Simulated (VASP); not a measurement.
These are PBE GGA, VASP's PBE PAW potentials (set 64) (plane waves; VASP 6.6.1) values and carry that method's errors.

VASP ran on this input.

File KPOINTS:
```
Automatic mesh
0
Gamma
7 7 7
0 0 0
```

**POSCAR**
```
NiSi2
1
    0.0000000000     2.7591000000     2.7591000000
    2.7591000000     0.0000000000     2.7591000000
    2.7591000000     2.7591000000     0.0000000000
Si Ni
2 1
Direct
  0.2373147041   0.2626852959   0.2808071473
  0.7500000000   0.7500000000   0.7500000000
  0.0000000000   0.0000000000   0.0000000000
```

INCAR:
```
SYSTEM = NiSi2
PREC = Accurate
ENCUT = 400
EDIFF = 1E-6
NELM = 100
ALGO = Normal
LREAL = .FALSE.
LASPH = .TRUE.
ISMEAR = 1
SIGMA = 0.1
GGA = PE
LMAXMIX = 4
LWAVE = .FALSE.
LCHARG = .FALSE.
ISIF = 2
IBRION = 2
NSW = 40
EDIFFG = -0.01
```

POTCAR, in this order: Si Ni (PBE.64 set). Program: vasp_std.

Output of the run:

**OUTCAR**
```
 ion  position               nearest neighbor table
   1  0.237  0.263  0.281-   3 2.29   3 2.35   3 2.43   3 2.49   2 2.64   2 2.71   2 2.76   2 2.76
                             2 2.81   2 2.88
   2  0.750  0.750  0.750-   3 2.39   3 2.39   3 2.39   3 2.39   1 2.64   1 2.71   1 2.76   1 2.76
                             1 2.81   1 2.88
   3  0.000  0.000  0.000-   1 2.29   1 2.35   2 2.39   2 2.39   2 2.39   2 2.39   1 2.43   1 2.49
  LATTYP: Found a face centered cubic cell.
 ALAT       =     5.5182000000
 Subroutine PRICEL returns:
 Original cell was already a primitive cell.
 Subroutine GETGRP returns: Found  1 space group operations
The static configuration has the point symmetry C_1 .
The dynamic configuration has the point symmetry C_1 .
 Subroutine INISYM returns: Found  1 space group operations
 Subroutine IBZKPT returns following result:
 Found    172 irreducible k-points:

 Following reciprocal coordinates:
            Coordinates               Weight
  0.000000  0.000000  0.000000      1.000000
  0.142857  0.000000  0.000000      2.000000
  0.000000  0.142857  0.000000      2.000000
  0.000000  0.000000  0.142857      2.000000
  0.142857  0.142857  0.142857      2.000000
  0.285714  0.000000  0.000000      2.000000
...
```

### OSZICAR
```
       N       E                     dE             d eps       ncg     rms          rms(c)
DAV:   1     0.608629134450E+02    0.60863E+02   -0.66821E+03  4520   0.112E+03
DAV:   2    -0.158173033828E+02   -0.76680E+02   -0.72071E+02  4682   0.224E+02
DAV:   3    -0.191677976013E+02   -0.33505E+01   -0.32566E+01  5673   0.527E+01
DAV:   4    -0.192339558792E+02   -0.66158E-01   -0.66043E-01  5404   0.730E+00
DAV:   5    -0.192358260028E+02   -0.18701E-02   -0.18698E-02  5821   0.126E+00    0.159E+01
DAV:   6    -0.243973330061E+02   -0.51615E+01   -0.54416E+01  4767   0.182E+02    0.260E+01
DAV:   7    -0.174515442888E+02    0.69458E+01   -0.16002E+01  5342   0.113E+02    0.425E+00
DAV:   8    -0.173326498421E+02    0.11889E+00   -0.23625E+00  6465   0.267E+01    0.243E+00
DAV:   9    -0.172985057160E+02    0.34144E-01   -0.26560E-01  5485   0.968E+00    0.597E-01
DAV:  10    -0.172970950453E+02    0.14107E-02   -0.83327E-03  6321   0.178E+00    0.297E-01
DAV:  11    -0.172971680236E+02   -0.72978E-04   -0.12067E-03  5590   0.420E-01    0.371E-02
DAV:  12    -0.172972054263E+02   -0.37403E-04   -0.92737E-05  6257   0.185E-01    0.262E-02
DAV:  13    -0.172972080894E+02   -0.26631E-05   -0.28651E-05  5174   0.106E-01    0.887E-03
DAV:  14    -0.172972084736E+02   -0.38418E-06   -0.23143E-06  5090   0.163E-02
   1 F= -.17297208E+02 E0= -.17296839E+02  d E =-.172972E+02
       N       E                     dE             d eps       ncg     rms          rms(c)
DAV:   1    -0.173310872010E+02   -0.33879E-01   -0.33328E+00  4517   0.141E+01    0.360E-01
DAV:   2    -0.173354909832E+02   -0.44038E-02   -0.52702E-02  6094   0.343E+00    0.391E-01
DAV:   3    -0.173340355488E+02    0.14554E-02   -0.54243E-03  5542   0.185E+00    0.177E-01
DAV:   4    -0.173335392933E+02    0.49626E-03   -0.10508E-03  5557   0.272E-01    0.514E-02
DAV:   5    -0.173335158590E+02    0.23434E-04   -0.15009E-04  5694   0.214E-01    0.153E-02
DAV:   6    -0.173335124883E+02    0.33707E-05   -0.16026E-05  5517   0.340E-02    0.603E-03
DAV:   7    -0.173335121404E+02    0.34791E-06   -0.23821E-06  4806   0.220E-02
   2 F= -.17333512E+02 E0= -.17332802E+02  d E =-.363037E-01
       N       E                     dE             d eps       ncg     rms          rms(c)
DAV:   1    -0.173425834182E+02   -0.90709E-02   -0.52325E+00  4547   0.177E+01    0.435E-01
DAV:   2    -0.173491453006E+02   -0.65619E-02   -0.81090E-02  6105   0.407E+00    0.423E-01
DAV:   3    -0.173474007571E+02    0.17445E-02   -0.70591E-03  5531   0.208E+00    0.214E-01
DAV:   4    -0.173466357269E+02    0.76503E-03   -0.14525E-03  5557   0.321E-01    0.616E-02
DAV:   5    -0.173466035040E+02    0.32223E-04   -0.22679E-04  5760   0.252E-01    0.181E-02
DAV:   6    -0.173465988806E+02    0.46234E-05   -0.22074E-05  5512   0.407E-02    0.797E-03
DAV:   7    -0.173465982507E+02    0.62985E-06   -0.39634E-06  5322   0.295E-02
   3 F= -.17346598E+02 E0= -.17346115E+02  d E =-.493898E-01
       N       E                     dE             d eps       ncg     rms          rms(c)
DAV:   1    -0.173468543157E+02   -0.25544E-03   -0.99589E-02  4632   0.242E+00    0.521E-02
DAV:   2    -0.173469453764E+02   -0.91061E-04   -0.11811E-03  5870   0.398E-01    0.328E-02
DAV:   3    -0.173469256376E+02    0.19739E-04   -0.26145E-05  5226   0.509E-02    0.879E-03
DAV:   4    -0.173469251492E+02    0.48839E-06   -0.58152E-06  5795   0.305E-02
   4 F= -.17346925E+02 E0= -.17346415E+02  d E =-.497167E-01
       N       E                     dE             d eps       ncg     rms          rms(c)
DAV:   1    -0.173489513781E+02   -0.20257E-02   -0.31966E-01  4597   0.433E+00    0.931E-02
DAV:   2    -0.173492455121E+02   -0.29413E-03   -0.38230E-03  5911   0.742E-01    0.643E-02
DAV:   3    -0.173492155831E+02    0.29929E-04   -0.21632E-04  5570   0.345E-01    0.547E-02
DAV:   4    -0.173491696488E+02    0.45934E-04   -0.11275E-04  5886   0.229E-01    0.702E-03
DAV:   5    -0.173491701133E+02   -0.46456E-06   -0.10759E-05  5357   0.322E-02    0.402E-03
DAV:   6    -0.173491696825E+02    0.43084E-06   -0.69029E-07  3269   0.952E-03
   5 F= -.17349170E+02 E0= -.17348695E+02  d E =-.224453E-02
       N       E                     dE             d eps       ncg     rms          rms(c)
DAV:   1    -0.173493939569E+02   -0.22384E-03   -0.76456E-02  4592   0.212E+00    0.450E-02
DAV:   2    -0.173494632716E+02   -0.69315E-04   -0.89672E-04  5916   0.349E-01    0.292E-02
DAV:   3    -0.173494541807E+02    0.90909E-05   -0.40067E-05  5597   0.137E-01    0.229E-02
DAV:   4    -0.173494476643E+02    0.65164E-05   -0.29991E-05  5901   0.133E-01    0.703E-03
DAV:   5    -0.173494472344E+02    0.42991E-06   -0.31497E-06  4408   0.371E-02
   6 F= -.17349447E+02 E0= -.17348976E+02  d E =-.252209E-02
       N       E                     dE             d eps       ncg     rms          rms(c)
DAV:   1    -0.173494465904E+02    0.10739E-05   -0.28567E-04  4717   0.130E-01    0.301E-03
DAV:   2    -0.173494469248E+02   -0.33435E-06   -0.38660E-06  5777   0.234E-02
   7 F= -.17349447E+02 E0= -.17348975E+02  d E =-.252178E-02
       N       E                     dE             d eps       ncg     rms          rms(c)
DAV:   1    -0.173494770633E+02   -0.30473E-04   -0.81964E-03  4492   0.686E-01    0.134E-02
DAV:   2    -0.173494803703E+02   -0.33070E-05   -0.58002E-05  5920   0.940E-02    0.886E-03
DAV:   3    -0.173494792177E+02    0.11526E-05   -0.35114E-06  5118   0.420E-02    0.688E-03
DAV:   4    -0.173494786356E+02    0.58202E-06   -0.28537E-06  4200   0.422E-02
   8 F= -.17349479E+02 E0= -.17349008E+02  d E =-.317109E-04
```

File OUTCAR:
```
------------------------ aborting loop because EDIFF is reached ----------------------------------------
  FORCE on cell =-STRESS in cart. coord.  units (eV):
  Direction    XX          YY          ZZ          XY          YZ          ZX
  --------------------------------------------------------------------------------------
  Total       -1.5666811     -1.5666055     -1.5666683     -0.0013277      0.0038235      0.0013297
  in kB      -59.7528846    -59.7499985    -59.7523944     -0.0506401      0.1458285      0.0507138
  external PRESSURE =     -59.7517592 kB  Pullay stress =       0.0000000 kB
  volume of cell :       42.01
      direct lattice vectors                 reciprocal lattice vectors
     0.000000000  2.759100000  2.759100000    -0.181218513  0.181218513  0.181218513
     2.759100000  0.000000000  2.759100000     0.181218513 -0.181218513  0.181218513
     2.759100000  2.759100000  0.000000000     0.181218513  0.181218513 -0.181218513
 POSITION                                       TOTAL-FORCE (eV/Angst)
 -----------------------------------------------------------------------------------
      1.41903      1.39604      1.37962         0.005493      0.001639     -0.000446
      4.17886      4.15539      4.13843        -0.001443     -0.000732      0.002280
      0.04031      2.77587      2.75925        -0.004050     -0.000907     -0.001834
 -----------------------------------------------------------------------------------
    total drift:                               -0.000405      0.000498     -0.000007
  FREE ENERGIE OF THE ION-ELECTRON SYSTEM (eV)
  ---------------------------------------------------
  free  energy   TOTEN  =       -17.3494786356 eV

  energy  without entropy=      -17.3480657450  energy(sigma->0) =      -17.34900767

 reached required accuracy - stopping structural energy minimisation
```
(Selected blocks of OUTCAR.)

### CONTCAR
```
NiSi2
   1.00000000000000
     0.0000000000000000    2.7591000000000001    2.7591000000000001
     2.7591000000000001    0.0000000000000000    2.7591000000000001
     2.7591000000000001    2.7591000000000001    0.0000000000000000
  Si              Ni
     2     1
Direct
     0.2458464887896695    0.2541787377814363    0.2601296685384381
     0.7457062761730610    0.7542139268338048    0.7603613328381033
     0.9957619391372705    0.0042926312847578    0.0103161459234614
```

OUTCAR:
```
 val. band max:        9.3675784328   @ k =   0.1429  -0.4286  -0.4286

 cond. band min:       9.4246582842   @ k =   0.0000   0.2857   0.4286


 Fermi energy:         9.4034054173

 k-point     1 :       0.0000    0.0000    0.0000
  band No.  band energies     occupation
      1      -3.7125      2.00000
      2       4.7441      2.00000
      3       4.7444      2.00000
      4       4.7451      2.00000
      5       6.3653      2.00000
      6       6.3653      2.00000
      7       8.7951      2.00000
      8      11.1744     -0.00000
      9      11.1747     -0.00000
     10      11.1749     -0.00000
     11      11.9426      0.00000
     12      11.9443      0.00000
     13      11.9475      0.00000

 k-point     2 :       0.1429    0.0000    0.0000
  band No.  band energies     occupation
      1      -3.4246      2.00000
      2       4.0996      2.00000
      3       4.8328      2.00000
      4       4.8333      2.00000
      5       6.3200      2.00000
      6       6.3201      2.00000
      7       8.4362      2.00000
      8       9.9528     -0.00000
      9      10.3177     -0.00000
     10      10.3195     -0.00000
     11      12.4629      0.00000
     12      12.4634      0.00000
     13      13.4017      0.00000

 k-point     3 :       0.0000    0.1429    0.0000
  band No.  band energies     occupation
      1      -3.4246      2.00000
      2       4.0999      2.00000
      3       4.8325      2.00000
      4       4.8331      2.00000
      5       6.3201      2.00000
      6       6.3201      2.00000
      7       8.4366      2.00000
      8       9.9533     -0.00000
      9      10.3177     -0.00000
     10      10.3199     -0.00000
     11      12.4616      0.00000
     12      12.4621      0.00000
     13      13.4023      0.00000

 k-point     4 :       0.0000    0.0000    0.1429
  band No.  band energies     occupation
      1      -3.4246      2.00000
      2       4.1002      2.00000
      3       4.8323      2.00000
...
```

The compound is NiSi2 in the fluorite structure. In the starting cell atoms are displaced from their ideal sites. This run relaxes the ions in a fixed cell. The run is not spin-polarised, so no magnetic state was tried.
